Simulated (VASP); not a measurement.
A cell of CaF$_{2}$ (fluorite) near equilibrium:

```
CaF2
1.0
    0.00000     2.75840     2.75840
    2.75840     0.00000     2.75840
    2.75840     2.75840     0.00000
Ca F
1 2
Cartesian
  2.75840   2.75840   0.00000
  1.37920   1.37920   1.37920
  4.13760   4.13760   4.13760
```

Level of theory: PBE GGA, VASP's PBE PAW potentials (set 64) (plane waves; VASP).

```
run               ΔE (meV/atom)    σxx    σyy    σzz  largest shear component, with its sign (GPa)  largest force (eV/Å)  gap (eV)
----------------  -------------  -----  -----  -----  --------------------------------------------  --------------------  --------
as it is                    0.0  -0.15  -0.15  -0.15                                          0.00                 0.000      7.10
after one change            0.9   0.27   1.42   0.27                                          0.00                 0.000      7.12
```
Stress is in GPa, positive when the cell is compressed; gaps are those on the k-mesh, and 0.00 means metallic.

Problem. Which change was made?
A. biaxial strain of +2.0 % in the xy plane
B. atom 1 (Ca) moved by 0.025 Å along z
C. isotropic strain of +0.5 %
D. uniaxial strain of -1.0 % along y

Solution. D, uniaxial strain of -1.0 % along y

The compound is CaF2 in the fluorite structure.
